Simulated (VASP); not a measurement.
Calculation: revTPSS meta-GGA, VASP's PBE PAW potentials (set 64) (plane waves; VASP).

VASP ran on this input.

POSCAR:
```
Cr
1
    2.8113808201     0.0000000000     0.0000000000
    0.0000000000     2.8113808201     0.0000000000
    0.0000000000     0.0000000000     2.8113808201
Cr
2
Direct
  0.0000000000   0.0000000000   0.0000000000
  0.5000000000   0.5000000000   0.5000000000
```

### INCAR
```
SYSTEM=Cr
PREC=Accurate; ENCUT=520; LREAL=.FALSE.
LASPH=.TRUE.
EDIFF=1E-7; NELM=100; ALGO=Normal
LMAXMIX=4; LMIXTAU=.TRUE.
ISMEAR=1; SIGMA=0.1
METAGGA=RTPSS
MAGMOM=1.2 -1.2
ISPIN=2
ISIF=2
LWAVE=.FALSE.; LCHARG=.FALSE.; LORBIT=10
```

KPOINTS:
```
Automatic mesh
0
Gamma
  13 13 13
```

POTCAR, in this order: Cr_pv (PBE.64 set). Program: vasp_std.

What VASP printed:

File OSZICAR:
```
       N       E                     dE             d eps       ncg     rms          rms(c)
DAV:   1     0.370046963394E+03    0.37005E+03   -0.23078E+04  5376   0.323E+03
DAV:   2     0.589371263736E+02   -0.31111E+03   -0.30812E+03  6072   0.686E+02
DAV:   3     0.430698656878E+02   -0.15867E+02   -0.15692E+02  7416   0.192E+02
DAV:   4     0.426740715261E+02   -0.39579E+00   -0.39563E+00  6984   0.330E+01
DAV:   5     0.426612909608E+02   -0.12781E-01   -0.12779E-01  9104   0.438E+00    0.103E+01
DAV:   6    -0.170364811772E+02   -0.59698E+02   -0.13704E+02  5376   0.124E+02    0.196E+01
DAV:   7    -0.184962344828E+02   -0.14598E+01   -0.21399E+00  6136   0.208E+01    0.205E+01
DAV:   8    -0.216785784739E+02   -0.31823E+01   -0.20884E+00  5568   0.192E+01    0.263E+01
DAV:   9    -0.261661451448E+02   -0.44876E+01   -0.56723E+00  5616   0.325E+01    0.403E+01
DAV:  10    -0.212918129399E+02    0.48743E+01   -0.53135E+00  5536   0.320E+01    0.282E+01
DAV:  11    -0.164292836519E+02    0.48625E+01   -0.27307E+01  5632   0.631E+01    0.702E+00
DAV:  12    -0.170216302498E+02   -0.59235E+00   -0.56903E+00  6304   0.244E+01    0.585E+00
DAV:  13    -0.167147938282E+02    0.30684E+00   -0.72555E-01  6192   0.103E+01    0.591E+00
DAV:  14    -0.165625226093E+02    0.15227E+00   -0.32496E-01  6872   0.463E+00    0.807E+00
DAV:  15    -0.167198124323E+02   -0.15729E+00   -0.65394E+00  7040   0.172E+01    0.788E+00
DAV:  16    -0.165659067197E+02    0.15391E+00   -0.43714E-01  6464   0.570E+00    0.786E+00
DAV:  17    -0.164672031892E+02    0.98704E-01   -0.49685E-01  6528   0.601E+00    0.753E+00
DAV:  18    -0.164965835511E+02   -0.29380E-01   -0.53737E-01  5648   0.849E+00    0.221E+00
DAV:  19    -0.164858420854E+02    0.10741E-01   -0.55252E-01  5952   0.710E+00    0.125E+00
DAV:  20    -0.165323332471E+02   -0.46491E-01   -0.12687E-01  6248   0.359E+00    0.192E+00
DAV:  21    -0.164738953432E+02    0.58438E-01   -0.46055E-01  6464   0.617E+00    0.537E-01
DAV:  22    -0.164717036460E+02    0.21917E-02   -0.20448E-02  6208   0.144E+00    0.744E-01
DAV:  23    -0.164746575313E+02   -0.29539E-02   -0.69132E-02  7120   0.239E+00    0.279E-01
DAV:  24    -0.164755142272E+02   -0.85670E-03   -0.34309E-03  6336   0.558E-01    0.335E-01
DAV:  25    -0.164761047017E+02   -0.59047E-03   -0.16492E-03  7456   0.290E-01    0.354E-01
DAV:  26    -0.164836648111E+02   -0.75601E-02   -0.14717E-01  7120   0.294E+00    0.509E-01
DAV:  27    -0.164741530074E+02    0.95118E-02   -0.27244E-01  7120   0.387E+00    0.305E-01
DAV:  28    -0.164711312096E+02    0.30218E-02   -0.10767E-01  7328   0.255E+00    0.167E-01
DAV:  29    -0.164704682317E+02    0.66298E-03   -0.25908E-02  7328   0.129E+00    0.120E-01
DAV:  30    -0.164705697844E+02   -0.10155E-03   -0.79320E-04  5520   0.424E-01    0.974E-02
DAV:  31    -0.164706091974E+02   -0.39413E-04   -0.21331E-04  7680   0.150E-01    0.635E-02
DAV:  32    -0.164704263382E+02    0.18286E-03   -0.10467E-02  7296   0.875E-01    0.347E-02
DAV:  33    -0.164704688363E+02   -0.42498E-04   -0.12433E-03  7216   0.337E-01    0.450E-02
DAV:  34    -0.164704305026E+02    0.38334E-04   -0.94028E-04  7312   0.269E-01    0.285E-02
DAV:  35    -0.164704154906E+02    0.15012E-04   -0.44381E-04  7552   0.176E-01    0.108E-02
DAV:  36    -0.164704124580E+02    0.30326E-05   -0.11850E-04  7632   0.856E-02    0.560E-03
DAV:  37    -0.164704116185E+02    0.83948E-06   -0.38014E-05  7048   0.455E-02    0.366E-03
DAV:  38    -0.164704114206E+02    0.19793E-06   -0.12497E-05  7360   0.270E-02    0.251E-03
DAV:  39    -0.164704113630E+02    0.57632E-07   -0.79932E-06  7072   0.216E-02    0.186E-03
DAV:  40    -0.164704114244E+02   -0.61404E-07   -0.47906E-07  3856   0.974E-03
   1 F= -.16470411E+02 E0= -.16470703E+02  d E =0.873382E-03  mag=     0.0000
```

OUTCAR:
```
------------------------ aborting loop because EDIFF is reached ----------------------------------------
  FORCE on cell =-STRESS in cart. coord.  units (eV):
  Direction    XX          YY          ZZ          XY          YZ          ZX
  --------------------------------------------------------------------------------------
  Total        0.2576134      0.2576134      0.2576134      0.0000000      0.0000000     -0.0000000
  in kB       18.5746195     18.5746195     18.5746195      0.0000000      0.0000000     -0.0000000
  external PRESSURE =      18.5746195 kB  Pullay stress =       0.0000000 kB
  volume of cell :       22.22
      direct lattice vectors                 reciprocal lattice vectors
     2.811380820  0.000000000  0.000000000     0.355697098  0.000000000  0.000000000
     0.000000000  2.811380820  0.000000000     0.000000000  0.355697098  0.000000000
     0.000000000  0.000000000  2.811380820     0.000000000  0.000000000  0.355697098
 POSITION                                       TOTAL-FORCE (eV/Angst)
 -----------------------------------------------------------------------------------
      0.00000      0.00000      0.00000        -0.000000     -0.000000     -0.000000
      1.40569      1.40569      1.40569         0.000000      0.000000      0.000000
 -----------------------------------------------------------------------------------
    total drift:                                0.000000      0.000000     -0.000000
  FREE ENERGIE OF THE ION-ELECTRON SYSTEM (eV)
  ---------------------------------------------------
  free  energy   TOTEN  =       -16.4704114244 eV

  energy  without entropy=      -16.4712848063  energy(sigma->0) =      -16.47070255

 total charge

# of ion       s       p       d       tot
------------------------------------------
    1        0.458   6.425   4.240  11.124
    2        0.458   6.425   4.240  11.124
--------------------------------------------------
tot          0.916  12.851   8.480  22.247

 magnetization (x)

# of ion       s       p       d       tot
------------------------------------------
    1       -0.000   0.000   0.001   0.001
    2        0.000  -0.000  -0.001  -0.001
--------------------------------------------------
tot          0.000   0.000   0.000   0.000
```
(Selected blocks of OUTCAR.)

**OUTCAR**
```
 val. band max:       11.4443616022   @ k =   0.4615   0.0769   0.0769

 cond. band min:      11.4897931072   @ k =   0.3077   0.0769   0.0769


 Fermi energy:        11.4829143349

 spin component 1

 k-point     1 :       0.0000    0.0000    0.0000
  band No.  band energies     occupation
      1     -32.4037      1.00000
      2     -32.4037      1.00000
      3     -32.4037      1.00000
      4     -31.6966      1.00000
      5     -31.6966      1.00000
      6     -31.6966      1.00000
      7       3.4386      1.00000
      8       6.9448      1.00000
      9       6.9448      1.00000
     10      10.5180      1.00000
     11      10.5180      1.00000
     12      10.5180      1.00000
     13      12.8202     -0.00000
     14      12.8202     -0.00000
     15      14.0958      0.00000
     16      14.0958      0.00000

 k-point     2 :       0.0769    0.0000    0.0000
  band No.  band energies     occupation
      1     -32.4042      1.00000
      2     -32.3927      1.00000
      3     -32.3927      1.00000
      4     -31.7186      1.00000
      5     -31.7062      1.00000
      6     -31.7062      1.00000
      7       3.5741      1.00000
      8       7.0162      1.00000
      9       7.0264      1.00000
     10      10.5113      1.00000
     11      10.5113      1.00000
     12      10.5647      1.00000
     13      12.7192     -0.00000
     14      12.8586     -0.00000
     15      13.9139      0.00000
     16      13.9139      0.00000

 k-point     3 :       0.1538    0.0000    0.0000
  band No.  band energies     occupation
      1     -32.4046      1.00000
      2     -32.3607      1.00000
      3     -32.3607      1.00000
      4     -31.7808      1.00000
      5     -31.7347      1.00000
      6     -31.7347      1.00000
      7       3.9702      1.00000
      8       7.2287      1.00000
      9       7.2501      1.00000
     10      10.4994      1.00000
     11      10.4994      1.00000
...
```

This is bcc Cr, started with antiferromagnetic moments. They vanished during the run (0.001 μB per site at the end), so the energy and pressure are those of a practically non-magnetic state; a lower antiferromagnetic state was not ruled out. It is a metal: the small gap between the printed band edges comes from the finite k-mesh. This cell is one point of a volume scan, at 0.97 of the reference volume.
